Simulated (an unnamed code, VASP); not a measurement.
# SiGeH2 in VASP and in the unnamed code

```
CELL_PARAMETERS angstrom
3.94848 0.00000 0.00000
-1.97424 3.41948 0.00000
0.00000 0.00000 25.05982
ATOMIC_POSITIONS crystal
Si 0.33333 0.66667 0.27054
Si 0.16667 0.33333 0.52513
Ge 0.66667 0.33333 0.24136
Ge 0.50000 0.00000 0.49594
H 0.33333 0.66667 0.33041
H 0.66667 0.33333 0.17957
H 0.16667 0.33333 0.58499
H 0.50000 0.00000 0.43416
```

Alike in both runs: task single point; functional PBE; dispersion D3(BJ); k mesh 9 × 9 × 1; occupations gaussian, width 0.05 eV; no spin polarisation.

|  | VASP | unnamed code |
| --- | --- | --- |
| version | VASP 6.6.1 | unnamed code |
| potentials or method | VASP PAW PBE potentials, release 64 (Si, Ge_d, H) | scalar-relativistic, plane waves, PAW |
| plane-wave cutoff (eV) | 520 | 420 |
| valence electrons in the cell | 40 | 40 |

```csv
,VASP,unnamed code,unnamed code less VASP
gap on the k mesh at the Fermi level (eV),1.86,1.85,-0.009
least direct gap on the mesh (eV),1.86,1.85,-0.009
rms of the force components (eV/Å),0.011,0.007,-0.0041
```

Time and hardware:

|  | VASP | unnamed code |
| --- | --- | --- |
| wall time | not given | 27 s |
| run on | 1 core | 1 thread |
| processor | Intel Xeon 6975P-C (Granite Rapids) | Arm Neoverse V1 |
| launch command | `mpirun -np 1 vasp_std > vasp.out` | `dft run input.yaml --threads 1 --pin off --max-ram 3072MiB --backend cpu --events-out ev --progress --plain --runs-dir out` |

Each time is that of a single run on a host shared with other jobs, which can slow it. A time includes anything else that the run computed. The unnamed code was a development build. These times show the scale of the cost.
